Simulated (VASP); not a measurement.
# BaSr3O4 (Pm-3m) in VASP: notebook

BaSr3O4 is run at these levels: LDA; tasks: single point, relaxation of cell and atoms.

All numbers are computed with VASP 6.6.1; they aren't measurements. Logs are shortened: lines on timing, memory, paths and dates and some standing lists are left out, and cuts for length are marked.

## (1) The cell of the first run

The structure is cubic, space group Pm-3m (No. 221). The conventional cell has a = 5.173 Å, b = 5.173 Å, c = 5.173 Å, α = 90.00°, β = 90.00°, γ = 90.00°. Within 3.4 Å of O (site symmetry m-3m) lie 6 Sr at 2.59 Å. O (site symmetry 4/mmm) has 4 Sr at 2.59 Å and 2 Ba at 2.59 Å within 3.4 Å. Within 3.4 Å of Sr (site symmetry 4/mmm) lie 6 O at 2.59 Å. Ba (site symmetry m-3m) has 6 O at 2.59 Å within 3.4 Å.

## (2) Single point, LDA

The input, INCAR:

```
SYSTEM = BaSr3O4
ALGO = Normal
EDIFF = 1E-6
ENCUT = 520
ISIF = 2
ISMEAR = 0
LASPH = .True.
LCHARG = .False.
LREAL = .False.
LWAVE = .False.
NBANDS = 42
NELM = 100
PREC = Accurate
SIGMA = 0.01
```

The input, KPOINTS:

```
k-points
0
Gamma
  6 6 6
  0 0 0
```

The input, POSCAR:

```
BaSr3O4
1.0
    5.1728101664      0.0000000000      0.0000000000
    0.0000000000      5.1728101664      0.0000000000
    0.0000000000      0.0000000000      5.1728101664
O Sr Ba
4 3 1
Direct
    0.5000000000      0.5000000000      0.5000000000
    0.0000000000      0.0000000000      0.5000000000
    0.0000000000      0.5000000000      0.0000000000
    0.5000000000      0.0000000000      0.0000000000
    0.5000000000      0.5000000000      0.0000000000
    0.5000000000      0.0000000000      0.5000000000
    0.0000000000      0.5000000000      0.5000000000
    0.0000000000      0.0000000000      0.0000000000
```

Potentials or basis: VASP PAW LDA potentials, release 64 (O, Sr_sv, Ba_sv).

Command:

```sh
> cat potpaw_LDA.64/O/POTCAR potpaw_LDA.64/Sr_sv/POTCAR potpaw_LDA.64/Ba_sv/POTCAR > POTCAR
> mpirun -np 1 vasp_std > vasp.out
```

OUTCAR:

```text
SYSTEM = BaSr3O4
   EDIFF = 1E-6
   ENCUT = 520
   ISIF = 2
   ISMEAR = 0
   LASPH = .True.
   LREAL = .False.
   NELM = 100
   PREC = Accurate

 ion  position               nearest neighbor table
   1  0.500  0.500  0.500-   5 2.59   6 2.59   7 2.59   5 2.59   6 2.59   7 2.59
   2  0.000  0.000  0.500-   6 2.59   7 2.59   8 2.59   8 2.59   7 2.59   6 2.59
   3  0.000  0.500  0.000-   5 2.59   7 2.59   8 2.59   7 2.59   8 2.59   5 2.59
   4  0.500  0.000  0.000-   5 2.59   6 2.59   8 2.59   6 2.59   5 2.59   8 2.59
   5  0.500  0.500  0.000-   1 2.59   3 2.59   4 2.59   1 2.59   4 2.59   3 2.59   6 3.66   6 3.66
                             7 3.66   7 3.66   6 3.66   8 3.66   6 3.66   8 3.66   7 3.66   8 3.66
   6  0.500  0.000  0.500-   1 2.59   2 2.59   4 2.59   4 2.59   1 2.59   2 2.59   5 3.66   5 3.66
                             8 3.66   7 3.66   5 3.66   7 3.66   5 3.66   8 3.66   7 3.66   8 3.66
   7  0.000  0.500  0.500-   1 2.59   2 2.59   3 2.59   3 2.59   2 2.59   1 2.59   5 3.66   5 3.66
                             8 3.66   6 3.66   6 3.66   8 3.66   8 3.66   8 3.66   5 3.66   6 3.66
   8  0.000  0.000  0.000-   2 2.59   3 2.59   4 2.59   2 2.59   3 2.59   4 2.59   5 3.66   6 3.66
                             7 3.66   6 3.66   5 3.66   7 3.66   7 3.66   7 3.66   5 3.66   6 3.66

  LATTYP: Found a simple cubic cell.
 ALAT       =     5.1728101664

  Lattice vectors:

 A1 = (   5.1728101664,   0.0000000000,   0.0000000000)
 A2 = (   0.0000000000,   5.1728101664,   0.0000000000)
 A3 = (   0.0000000000,   0.0000000000,   5.1728101664)

Analysis of symmetry for initial positions (statically):
=====================================================================
 Subroutine PRICEL returns:
 Original cell was already a primitive cell.

 Routine SETGRP: Setting up the symmetry group for a
 simple cubic supercell.

 Subroutine GETGRP returns: Found 48 space group operations
[... 9 lines left out ...]

 Routine SETGRP: Setting up the symmetry group for a
 simple cubic supercell.

 Subroutine GETGRP returns: Found 48 space group operations
[... 11 lines left out ...]
                                     Primitive cell

  volume of cell :     138.4139

  direct lattice vectors                    reciprocal lattice vectors
     5.172810166  0.000000000  0.000000000     0.193318519  0.000000000  0.000000000
     0.000000000  5.172810166  0.000000000     0.000000000  0.193318519  0.000000000
     0.000000000  0.000000000  5.172810166     0.000000000  0.000000000  0.193318519

  length of vectors
     5.172810166  5.172810166  5.172810166     0.193318519  0.193318519  0.193318519

  position of ions in fractional coordinates (direct lattice)
     0.500000000  0.500000000  0.500000000
     0.000000000  0.000000000  0.500000000
     0.000000000  0.500000000  0.000000000
     0.500000000  0.000000000  0.000000000
     0.500000000  0.500000000  0.000000000
     0.500000000  0.000000000  0.500000000
     0.000000000  0.500000000  0.500000000
     0.000000000  0.000000000  0.000000000

  ion indices of the primitive-cell ions
   primitive index   ion index
                 1           1
                 2           2
                 3           3
                 4           4
                 5           5
                 6           6
                 7           7
                 8           8

----------------------------------------------------------------------------------------

 KPOINTS: k-points

Automatic generation of k-mesh.
 Grid dimensions read from file:
 generate k-points for:    6    6    6

 Generating k-lattice:

  Cartesian coordinates                     Fractional coordinates (reciprocal lattice)
     0.032219753  0.000000000  0.000000000     0.166666667  0.000000000  0.000000000
     0.000000000  0.032219753  0.000000000     0.000000000  0.166666667  0.000000000
     0.000000000  0.000000000  0.032219753     0.000000000  0.000000000  0.166666667

  Length of vectors
     0.032219753  0.032219753  0.032219753

  Shift w.r.t. Gamma in fractional coordinates (k-lattice)
     0.000000000  0.000000000  0.000000000

 Subroutine IBZKPT returns following result:
 ===========================================

 Found     20 irreducible k-points:

 Following reciprocal coordinates:
            Coordinates               Weight
  0.000000  0.000000  0.000000      1.000000
  0.166667  0.000000  0.000000      6.000000
  0.333333  0.000000  0.000000      6.000000
  0.500000  0.000000  0.000000      3.000000
  0.166667  0.166667  0.000000     12.000000
  0.333333  0.166667  0.000000     24.000000
[... 12 lines left out ...]
  0.500000  0.500000  0.333333      6.000000
  0.500000  0.500000  0.500000      1.000000
   k-points           NKPTS =     20   k-points in BZ     NKDIM =     20   number of bands    NBANDS=     42
   number of dos      NEDOS =    301   number of ions     NIONS =      8
   total plane-waves  NPLWV =  64000
   dimension x,y,z NGX =    40 NGY =   40 NGZ =   40
   dimension x,y,z NGXF=    80 NGYF=   80 NGZF=   80
   ions per type =               4   3   1
   NGX,Y,Z   is equivalent  to a cutoff of  12.86, 12.86, 12.86 a.u.
   NGXF,Y,Z  is equivalent  to a cutoff of  25.71, 25.71, 25.71 a.u.
 SYSTEM =  BaSr3O4
   PREC   = accura    normal or accurate (medium, high low for compatibility)
   ISTART =      0    job   : 0-new  1-cont  2-samecut
   ICHARG =      2    charge: 1-file 2-atom 10-const
   ISPIN  =      1    spin polarized calculation?
   LNONCOLLINEAR =      F non collinear calculations
   LSORBIT =      F    spin-orbit coupling
   LASPH  =      T    aspherical Exc in radial PAW
   ENCUT  =  520.0 eV  38.22 Ry    6.18 a.u.   9.62  9.62  9.62*2*pi/ulx,y,z
   NELM   =    100;   NELMIN=  2; NELMDL= -5     # of ELM steps
   EDIFF  = 0.1E-05   stopping-criterion for ELM
   LREAL  =      F    real-space projection
   EDIFFG = 0.1E-04   stopping-criterion for IOM
   NSW    =      0    number of steps for IOM
   IBRION =     -1    ionic relax: 0-MD 1-quasi-New 2-CG
   NFREE  =      0    steps in history (QN), initial steepest desc. (CG)
   ISIF   =      2    stress and relaxation
   ISYM   =      2    0-nonsym 1-usesym 2-fastsym
   POTIM  = 0.5000    time-step for ionic-motion
   TEBEG  =    0.0;   TEEND  =   0.0 temperature during run
   PSTRESS=    0.0 pullay stress
   NELECT =      64.0000    total number of electrons
   NUPDOWN=      -1.0000    fix difference up-down
   EMIN   =  10.00;   EMAX   =-10.00  energy-range for DOS
   EFERMI =   0.00;   METHOD = LEGACY
   ISMEAR =     0;   SIGMA  =   0.01  broadening in eV -4-tet -1-fermi 0-gaus
   EFERMI_NEDOS =   21; number of points for ismear=-14 and -15
   IALGO  =     38    algorithm
   IMIX   =      4    mixing-type and parameters
     AMIX     =   0.40;   BMIX     =  1.00
     AMIX_MAG =   1.60;   BMIX_MAG =  1.00
  volume/ion in A,a.u.               =      17.30       116.76
  Fermi-wavevector in a.u.,A,eV,Ry     =   1.265926  2.392253 21.804266  1.602568
  Thomas-Fermi vector in A             =   2.399154
   LORBIT       =      0    0 simple, 1 ext, 2 COOP (PROOUT), +10 PAW based schemes
   GGA     = CA    functional components
   LHFCALC =     F    Hartree Fock is set to
   AEXX    =    0.0000 exact exchange contribution
   IVDW    =     0    specifies the selected vdW correction
   LEPSILON=     F    determine dielectric tensor
   LRPA    =     F    only Hartree local field effects (RPA)
 non-spin polarized calculation
 Gauss-broadening in eV      SIGMA  =   0.01
  energy-cutoff  :      520.00
  volume of cell :      138.41
 maximum number of plane-waves:      3771
 NGX is ok and might be reduce to    40
   NGX = 19   NGY = 19   NGZ = 19

 number of electron      64.0000026 magnetization

 Free energy of the ion-electron system (eV)
  ---------------------------------------------------
  ext. energy  EPLUGINS =         0.00000000
  ---------------------------------------------------
  free energy    TOTEN  =       -52.84829725 eV

  energy without entropy =      -52.84829725  energy(sigma->0) =      -52.84829725

 E-fermi :   2.3166     XC(G=0): -10.5913

 val. band max:        2.2503639508   @ k =   0.0000   0.0000   0.0000
 cond. band min:       4.3087989592   @ k =   0.0000   0.0000   0.0000
 fundamental gap:      2.0584350084
 Fermi energy:         2.3165559175

 k-point     1 :       0.0000    0.0000    0.0000
  band No.  band energies     occupation
      1     -30.7363      2.00000
      2     -30.6044      2.00000
      3     -30.6044      2.00000
      4     -22.6257      2.00000
      5     -13.3488      2.00000
      6     -13.3488      2.00000
[... 34 lines left out ...]
     41       9.0372      0.00000
     42       9.3357      0.00000

 k-point     2 :       0.1667    0.0000    0.0000
  band No.  band energies     occupation
      1     -30.7282      2.00000
      2     -30.6118      2.00000
      3     -30.6040      2.00000
      4     -22.6232      2.00000
      5     -13.7778      2.00000
      6     -13.6061      2.00000
[... 34 lines left out ...]
     41       9.3222      0.00000
     42       9.4931      0.00000

 k-point     3 :       0.3333    0.0000    0.0000
  band No.  band energies     occupation
      1     -30.7073      2.00000
      2     -30.6313      2.00000
      3     -30.6032      2.00000
      4     -22.6183      2.00000
      5     -14.0603      2.00000
      6     -13.9403      2.00000
[... 34 lines left out ...]
     41       8.8640      0.00000
     42       8.8640      0.00000

 k-point     4 :       0.5000    0.0000    0.0000
  band No.  band energies     occupation
      1     -30.6906      2.00000
      2     -30.6473      2.00000
      3     -30.6028      2.00000
      4     -22.6158      2.00000
      5     -14.1488      2.00000
      6     -14.0595      2.00000
[... 664 lines left out ...]
     41       9.9542      0.00000
     42      10.1244      0.00000

 k-point    19 :       0.5000    0.5000    0.3333
  band No.  band energies     occupation
      1     -30.6439      2.00000
      2     -30.6439      2.00000
      3     -30.6439      2.00000
      4     -22.5826      2.00000
      5     -14.9012      2.00000
      6     -14.6888      2.00000
[... 34 lines left out ...]
     41       9.8720      0.00000
     42       9.9769      0.00000

 k-point    20 :       0.5000    0.5000    0.5000
  band No.  band energies     occupation
      1     -30.6435      2.00000
      2     -30.6435      2.00000
      3     -30.6435      2.00000
      4     -22.5768      2.00000
      5     -14.9793      2.00000
      6     -14.7489      2.00000
[... 34 lines left out ...]
     41      10.0824      0.00000
     42      10.0972      0.00000

------------------------ aborting loop because EDIFF is reached ----------------------------------------

  FORCE on cell =-STRESS in cart. coord.  units (eV):
  Direction    XX          YY          ZZ          XY          YZ          ZX
  --------------------------------------------------------------------------------------
  -------------------------------------------------------------------------------------
  Total        1.3124348      1.3124348      1.3124348      0.0000000     -0.0000000      0.0000000
  in kB       15.1917810     15.1917810     15.1917810      0.0000000     -0.0000000      0.0000000
  external PRESSURE =      15.1917810 kB  Pullay stress =       0.0000000 kB

 VOLUME and BASIS-vectors are now :
 -----------------------------------------------------------------------------
  energy-cutoff  :      520.00
  volume of cell :      138.41
      direct lattice vectors                 reciprocal lattice vectors
     5.172810166  0.000000000  0.000000000     0.193318519  0.000000000  0.000000000
     0.000000000  5.172810166  0.000000000     0.000000000  0.193318519  0.000000000
     0.000000000  0.000000000  5.172810166     0.000000000  0.000000000  0.193318519

 POSITION                                       TOTAL-FORCE (eV/Angst)
 -----------------------------------------------------------------------------------
      2.58641      2.58641      2.58641         0.000000      0.000000      0.000000
      0.00000      0.00000      2.58641         0.000000      0.000000      0.000000
      0.00000      2.58641      0.00000         0.000000      0.000000      0.000000
      2.58641      0.00000      0.00000         0.000000      0.000000      0.000000
      2.58641      2.58641      0.00000         0.000000      0.000000      0.000000
      2.58641      0.00000      2.58641         0.000000      0.000000      0.000000
      0.00000      2.58641      2.58641         0.000000      0.000000      0.000000
      0.00000      0.00000      0.00000         0.000000      0.000000      0.000000
 -----------------------------------------------------------------------------------
    total drift:                                0.000000      0.000000     -0.000000

  FREE ENERGIE OF THE ION-ELECTRON SYSTEM (eV)
  ---------------------------------------------------
  free  energy   TOTEN  =       -52.8482972524 eV

  energy  without entropy=      -52.8482972524  energy(sigma->0) =      -52.84829725
```

Wall time 78 s (1 thread of AMD EPYC 9R45 (Zen 5), shared host); peak memory 0.23 GiB.

Results:

```
Free energy            : -52.8483 eV
Pressure               : 1.5 GPa
Band gap on the k mesh : 2.06 eV, direct
```

Levels at points of the mesh, in eV from the valence-band top:
| k point | band 30 | band 31 | band 32 | band 33 | band 34 | band 35 |
| --- | --- | --- | --- | --- | --- | --- |
| (0.00, 0.00, 0.00) | 0.00 | 0.00 | 0.00 | 2.06 | 2.06 | 2.06 |
| (0.50, 0.00, 0.00) | -1.00 | -0.10 | -0.10 | 3.11 | 3.29 | 4.89 |
| (0.50, 0.50, 0.00) | -1.29 | -1.29 | -0.18 | 5.04 | 5.07 | 5.07 |
| (0.50, 0.50, 0.50) | -1.94 | -1.94 | -1.94 | 5.49 | 5.49 | 5.49 |

Caveat: spin-orbit coupling is left out, which moves the levels of the heavy elements. LDA gaps usually lie below the measured ones, often by a third to a half.

(Continued in part 2 of 2.)
